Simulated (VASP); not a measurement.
# TaTi (Fm-3m) in VASP: a series of runs

Runs on TaTi. Level: PBE. Tasks: relaxation of cell and atoms, single point.

Program: VASP 6.6.1. These are calculated values, not measurements. Logs are shortened: lines on timing, memory, paths and dates and some standing lists are left out, and cuts for length are marked.

### Step 1. The cell of the first run

Symmetry: Fm-3m, No. 225, cubic system. The conventional cell has a = 4.680 Å, b = 4.680 Å, c = 4.680 Å, α = 90.00°, β = 90.00°, γ = 90.00°. Within 3.1 Å of Ti (site symmetry m-3m) lie 6 Ta at 2.34 Å. Ta (site symmetry m-3m) has 6 Ti at 2.34 Å within 3.1 Å.

The cell was generated, and may not be a known phase.

### Step 2. Relaxation of cell and atoms, PBE

Contents of INCAR:

```
PREC = Accurate
ENCUT = 500
EDIFF = 1E-7
ISMEAR = 0
SIGMA = 0.1
LREAL = F
LASPH = T
NELM = 120
ALGO = Normal
ISIF = 3
LWAVE = F
LCHARG = F
GGA = PE
IBRION = 2
NSW = 90
EDIFFG = -0.04
GGA_COMPAT = F
NELMIN = 4
```

Contents of KPOINTS:

```
regular mesh
0
Gamma
  6 6 6
```

Contents of POSCAR:

```
TaTi
1.0
    0.0000000000      2.3400871300      2.3400871300
    2.3400871300      0.0000000000      2.3400871300
    2.3400871300      2.3400871300      0.0000000000
Ti Ta
1 1
Direct
    0.0000000000      0.0000000000      0.0000000000
    0.5000000000      0.5000000000      0.5000000000
```

Potentials or basis: VASP PAW PBE potentials, release 64 (Ti_sv, Ta_pv).

Launch:

```sh
$ cat potpaw_PBE.64/Ti_sv/POTCAR potpaw_PBE.64/Ta_pv/POTCAR > POTCAR
$ mpirun -np 1 vasp_std > vasp.out
```

OUTCAR:

```text
PREC = Accurate
   ENCUT = 500
   EDIFF = 1E-7
   ISMEAR = 0
   LREAL = F
   LASPH = T
   NELM = 120
   ISIF = 3
   GGA = PE
   IBRION = 2
   NSW = 90
   EDIFFG = -0.04
   NELMIN = 4

 ion  position               nearest neighbor table
   1  0.000  0.000  0.000-   2 2.34   2 2.34   2 2.34   2 2.34   2 2.34   2 2.34
   2  0.500  0.500  0.500-   1 2.34   1 2.34   1 2.34   1 2.34   1 2.34   1 2.34

  LATTYP: Found a face centered cubic cell.
 ALAT       =     4.6801742600

  Lattice vectors:

 A1 = (   0.0000000000,   2.3400871300,   2.3400871300)
 A2 = (   2.3400871300,   0.0000000000,   2.3400871300)
 A3 = (   2.3400871300,   2.3400871300,   0.0000000000)

Analysis of symmetry for initial positions (statically):
=====================================================================
 Subroutine PRICEL returns:
 Original cell was already a primitive cell.

 Routine SETGRP: Setting up the symmetry group for a
 face centered cubic supercell.

 Subroutine GETGRP returns: Found 48 space group operations
 (whereof 48 operations were pure point group operations)
 out of a pool of 48 trial point group operations.

The static configuration has the point symmetry O_h .

Analysis of symmetry for dynamics (positions and initial velocities):
=====================================================================
 Subroutine PRICEL returns:
 Original cell was already a primitive cell.

 Routine SETGRP: Setting up the symmetry group for a
 face centered cubic supercell.

 Subroutine GETGRP returns: Found 48 space group operations
 (whereof 48 operations were pure point group operations)
 out of a pool of 48 trial point group operations.

The dynamic configuration has the point symmetry O_h .

 Subroutine INISYM returns: Found 48 space group operations
 (whereof 48 operations are pure point group operations),
 and found     1 'primitive' translations

----------------------------------------------------------------------------------------

                                     Primitive cell

  volume of cell :      25.6287

  direct lattice vectors                    reciprocal lattice vectors
     0.000000000  2.340087130  2.340087130    -0.213667258  0.213667258  0.213667258
     2.340087130  0.000000000  2.340087130     0.213667258 -0.213667258  0.213667258
     2.340087130  2.340087130  0.000000000     0.213667258  0.213667258 -0.213667258

  length of vectors
     3.309382956  3.309382956  3.309382956     0.370082546  0.370082546  0.370082546

  position of ions in fractional coordinates (direct lattice)
     0.000000000  0.000000000  0.000000000
     0.500000000  0.500000000  0.500000000

  ion indices of the primitive-cell ions
   primitive index   ion index
                 1           1
                 2           2

[... 30 lines left out ...]
  0.333333  0.000000  0.000000      8.000000
  0.500000  0.000000  0.000000      4.000000
  0.166667  0.166667  0.000000      6.000000
  0.333333  0.166667  0.000000     24.000000
[... 8 lines left out ...]
 -0.333333  0.333333  0.166667     24.000000
 -0.333333  0.500000  0.166667     12.000000
   k-points           NKPTS =     16   k-points in BZ     NKDIM =     16   number of bands    NBANDS=     15
   number of dos      NEDOS =    301   number of ions     NIONS =      2
   total plane-waves  NPLWV =  13824
   dimension x,y,z NGX =    24 NGY =   24 NGZ =   24
   dimension x,y,z NGXF=    48 NGYF=   48 NGZF=   48
   ions per type =               1   1
   NGX,Y,Z   is equivalent  to a cutoff of  12.06, 12.06, 12.06 a.u.
   NGXF,Y,Z  is equivalent  to a cutoff of  24.11, 24.11, 24.11 a.u.
 SYSTEM =  unknown system
   PREC   = accura    normal or accurate (medium, high low for compatibility)
   ISTART =      0    job   : 0-new  1-cont  2-samecut
   ICHARG =      2    charge: 1-file 2-atom 10-const
   ISPIN  =      1    spin polarized calculation?
   LNONCOLLINEAR =      F non collinear calculations
   LSORBIT =      F    spin-orbit coupling
   LASPH  =      T    aspherical Exc in radial PAW
   ENCUT  =  500.0 eV  36.75 Ry    6.06 a.u.   6.03  6.03  6.03*2*pi/ulx,y,z
   NELM   =    120;   NELMIN=  4; NELMDL= -5     # of ELM steps
   EDIFF  = 0.1E-06   stopping-criterion for ELM
   LREAL  =      F    real-space projection
   EDIFFG = -.4E-01   stopping-criterion for IOM
   NSW    =     90    number of steps for IOM
   IBRION =      2    ionic relax: 0-MD 1-quasi-New 2-CG
   NFREE  =      1    steps in history (QN), initial steepest desc. (CG)
   ISIF   =      3    stress and relaxation
   ISYM   =      2    0-nonsym 1-usesym 2-fastsym
   POTIM  = 0.5000    time-step for ionic-motion
   TEBEG  =    0.0;   TEEND  =   0.0 temperature during run
   PSTRESS=    0.0 pullay stress
   NELECT =      23.0000    total number of electrons
   NUPDOWN=      -1.0000    fix difference up-down
   EMIN   =  10.00;   EMAX   =-10.00  energy-range for DOS
   EFERMI =   0.00;   METHOD = LEGACY
   ISMEAR =     0;   SIGMA  =   0.10  broadening in eV -4-tet -1-fermi 0-gaus
   EFERMI_NEDOS =   21; number of points for ismear=-14 and -15
   IALGO  =     38    algorithm
   IMIX   =      4    mixing-type and parameters
     AMIX     =   0.40;   BMIX     =  1.00
     AMIX_MAG =   1.60;   BMIX_MAG =  1.00
  volume/ion in A,a.u.               =      12.81        86.48
  Fermi-wavevector in a.u.,A,eV,Ry     =   1.579097  2.984060 33.926762  2.493547
  Thomas-Fermi vector in A             =   2.679528
   LORBIT       =      0    0 simple, 1 ext, 2 COOP (PROOUT), +10 PAW based schemes
   GGA     = PE    functional components
   LHFCALC =     F    Hartree Fock is set to
   AEXX    =    0.0000 exact exchange contribution
   IVDW    =     0    specifies the selected vdW correction
   LEPSILON=     F    determine dielectric tensor
   LRPA    =     F    only Hartree local field effects (RPA)
 conjugate gradient relaxation of ions
 non-spin polarized calculation
 Gauss-broadening in eV      SIGMA  =   0.10
  energy-cutoff  :      500.00
  volume of cell :       25.63
 maximum number of plane-waves:       660
   NGX = 13   NGY = 13   NGZ = 13

--------------------------------------- Ionic step        1  -------------------------------------------

 number of electron      23.0000004 magnetization

 Free energy of the ion-electron system (eV)
  ---------------------------------------------------
  ext. energy  EPLUGINS =         0.00000000
  ---------------------------------------------------
  free energy    TOTEN  =       -14.76008740 eV

  energy without entropy =      -14.75267035  energy(sigma->0) =      -14.75637888

 E-fermi :  10.2066     XC(G=0): -13.6684

 val. band max:       10.1840784665   @ k =   0.5000   0.3333   0.0000
 cond. band min:      10.3315669336   @ k =   0.5000   0.3333   0.1667
 fundamental gap:      0.1474884671
 Fermi energy:        10.2066164476
[... 724 lines left out ...]
--------------------------------------- Ionic step        5  -------------------------------------------

 number of electron      23.0000008 magnetization

 Free energy of the ion-electron system (eV)
  ---------------------------------------------------
  ext. energy  EPLUGINS =         0.00000000
  ---------------------------------------------------
  free energy    TOTEN  =       -17.53144055 eV

  energy without entropy =      -17.51595799  energy(sigma->0) =      -17.52369927

 E-fermi :   5.9627     XC(G=0): -11.5674

 val. band max:        5.9152309254   @ k =   0.5000   0.5000   0.0000
 cond. band min:       5.9994668271   @ k =   0.3333   0.1667   0.0000
 fundamental gap:      0.0842359017
 Fermi energy:         5.9626993101
[... 315 lines left out ...]
  FREE ENERGIE OF THE ION-ELECTRON SYSTEM (eV)
  ---------------------------------------------------
  free  energy   TOTEN  =       -17.5314405477 eV

  energy  without entropy=      -17.5159579912  energy(sigma->0) =      -17.52369927

 reached required accuracy - stopping structural energy minimisation
```

OSZICAR:

```text
N       E                     dE             d eps       ncg     rms          rms(c)
DAV:   1     0.208861197805E+03    0.20886E+03   -0.12339E+04   480   0.179E+03
DAV:   2    -0.309027361872E+01   -0.21195E+03   -0.20959E+03   501   0.474E+02
DAV:   3    -0.148372577680E+02   -0.11747E+02   -0.11139E+02   739   0.997E+01
[... 80 lines left out ...]
DAV:   6    -0.175313901142E+02   -0.65919E-03   -0.18491E-03   707   0.198E-01    0.772E-02
DAV:   7    -0.175314403967E+02   -0.50283E-04   -0.14200E-04   626   0.104E-01    0.170E-02
DAV:   8    -0.175314407964E+02   -0.39967E-06   -0.14208E-05   673   0.305E-02    0.696E-03
DAV:   9    -0.175314406149E+02    0.18152E-06   -0.98555E-07   522   0.888E-03    0.122E-03
DAV:  10    -0.175314405477E+02    0.67228E-07   -0.76119E-08   282   0.262E-03
   5 F= -.17531441E+02 E0= -.17523699E+02  d E =-.277135E+01
```

Wall time 49 s (1 thread of Intel Xeon 8481C, shared host); peak memory 0.14 GiB.

What came out:

- Free energy: -17.5314 eV
- Relaxed volume: 19.24 Å³/atom
- Relaxed cell: a = 3.790 Å, b = 3.790 Å, c = 3.790 Å, α = 60.00°, β = 60.00°, γ = 60.00°
- Space group after relaxing (to 0.1 Å): Fm-3m (No. 225)
- Energy gained by relaxing: 1385.7 meV/atom
- Ionic steps: 5
- Pressure after relaxing: 0.0 GPa
- Band gap on the k mesh: zero (an odd number of electrons rules out a gap without spin polarisation)

The path:
| step | energy change (eV) | largest force (eV/Å) | pressure (GPa) | volume (Å³) |
| --- | --- | --- | --- | --- |
| 1 | 0.0000 | 0.0000 | 99.07 | 25.63 |
| 2 | 0.2863 | 0.0000 | -21.55 | 67.68 |
| 3 | -2.7474 | 0.0000 | -4.44 | 40.17 |
| 4 | -2.7684 | 0.0000 | -1.64 | 39.07 |
| 5 | -2.7714 | 0.0000 | 0.02 | 38.49 |

Final structure:
```yaml
crystal:
  lattice:
    - [0.00000, 2.67977, 2.67977]
    - [2.67977, 0.00000, 2.67977]
    - [2.67977, 2.67977, 0.00000]
  atoms:
    - { symbol: Ti, position: [0.00000, 0.00000, 0.00000] }
    - { symbol: Ta, position: [0.50000, 0.50000, 0.50000] }
```

Caveat: the k points lie up to 0.34 Å⁻¹ apart in the final cell, too coarse for converged energies and pressures of a metal; the volume moved by over 15 % at a fixed basis, so the end points are rough; spin-orbit coupling is left out, which moves the levels of the heavy elements.

(Continued in part 2 of 2.)

The gap in the log of VASP goes by the Fermi energy; the results here count the filled bands.